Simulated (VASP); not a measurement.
# AlCNH₄O: constrained RPA: how the levels kept from screening move one pair's Coulomb integrals

AlCNH₄O, molecule in box, 8 atoms in the cell. PBE, constrained RPA for the effective Coulomb interaction; PAW potentials C_GW, N_GW, Al_GW, O_GW, H_GW (PBE set).

Room added around the molecule (Å): 8; Target states: HOMO and LUMO; Empty bands asked for: 393; Cutoff of the response function (eV): 80.

## Input

INCAR.step1:
```
SYSTEM = AlH4CNO
ALGO     = Normal         ! electronic algorithm
EDIFF    = 1E-7           ! SCF threshold, eV
ENCUT    = 420            ! plane-wave cutoff, eV
GGA      = PE             ! functional
ISMEAR   = -1             ! smearing method
LASPH    = .True.         ! aspherical terms in the spheres
LCHARG   = .False.        ! write CHGCAR
LWAVE    = .True.         ! write WAVECAR
NELM     = 150            ! most SCF steps
PREC     = Accurate       ! precision mode
SIGMA    = 0.02           ! smearing width, eV
```

INCAR.step2, as INCAR.step1 but for:
```
- NELM = 150
+ LOPTICS = .True.
+ NBANDS = 404
+ NELM = 40
+ NELMIN = 12
```

INCAR.step3:
```
SYSTEM = AlH4CNO
ALGO     = CRPA           ! electronic algorithm
ENCUT    = 420            ! plane-wave cutoff, eV
ENCUTGW  = 80             ! cutoff of the response function
GGA      = PE             ! functional
ISMEAR   = -1             ! smearing method
LASPH    = .True.         ! aspherical terms in the spheres
LCHARG   = .False.        ! write CHGCAR
LOCALIZED_BASIS= BLOCH        
LWAVE    = .False.        ! write WAVECAR
NBANDS   = 404            ! bands
NTARGET_STATES= 11 12        
PREC     = Accurate       ! precision mode
PRECFOCK = Fast         
SIGMA    = 0.02           ! smearing width, eV
```

INCAR.step4, as INCAR.step3 but for:
```
+ NCRPA_BANDS = 11 12
```

INCAR.step5 to INCAR.step6 change the same tag again: NCRPA_BANDS = 10 11 12 13, 9 10 11 12 13 14.

KPOINTS:
```
k-points
0
Gamma
  1 1 1
```

POSCAR:
```
AlH4CNO
1.0
   10.1600000000      0.0000000000      0.0000000000
    0.0000000000     12.3100000000      0.0000000000
    0.0000000000      0.0000000000     10.4400000000
C N Al O H
1 1 1 1 4
Direct
    0.4722834700      0.6206986200      0.4574712600
    0.5540649500      0.5793582400      0.5623275800
    0.5008366200      0.4483590600      0.5196455900
    0.4165255800      0.5239398900      0.4062260500
    0.5299999900      0.6625264000      0.3833812200
    0.3936909400      0.6750446800      0.4909291200
    0.6063090600      0.6308529600      0.6166187800
    0.5136220500      0.3249553200      0.5549808400
```

Commands (each step's output is kept before the next begins):
```
cat potpaw_PBE.64/C_GW/POTCAR potpaw_PBE.64/N_GW/POTCAR potpaw_PBE.64/Al_GW/POTCAR potpaw_PBE.64/O_GW/POTCAR potpaw_PBE.64/H_GW/POTCAR > POTCAR
cp INCAR.step1 INCAR
mpirun -np 4 vasp_std > vasp.out
cp INCAR.step2 INCAR
mpirun -np 4 vasp_std > vasp.out
cp INCAR.step3 INCAR
mpirun -np 4 vasp_std > vasp.out
rm WFULL*.tmp
cp INCAR.step4 INCAR
mpirun -np 4 vasp_std > vasp.out
rm WFULL*.tmp
cp INCAR.step5 INCAR
mpirun -np 4 vasp_std > vasp.out
rm WFULL*.tmp
cp INCAR.step6 INCAR
mpirun -np 4 vasp_std > vasp.out
```

## Result

- Smallest screened Coulomb mean in the table (eV): 6.38
- Largest (eV): 6.45

The same integrals with different levels kept from screening:

| Transitions left out of the screening | Number of target states | Screened Coulomb mean (eV) | Screened exchange between states (eV) | Bare exchange between states (eV) |
|---|---|---|---|---|
| nothing | 2 | 6.38 | 0.29 | 0.75 |
| HOMO and LUMO (bands 11 to 12) | 2 | 6.42 | 0.37 | 0.75 |
| HOMO-1 to LUMO+1 (bands 10 to 13) | 2 | 6.45 | 0.37 | 0.75 |
| HOMO-2 to LUMO+2 (bands 9 to 14) | 2 | 6.45 | 0.37 | 0.75 |

Target levels:

| Band | Energy (eV) | Occupation |
|---|---|---|
| 11 | -5.23 | 1.00 |
| 12 | -0.89 | 0.00 |

VASP 6.6.1 took 360 s on 4 cores (Intel Xeon Platinum 8259CL @ 2.50GHz (Skylake/Cascade Lake)), a shared host.
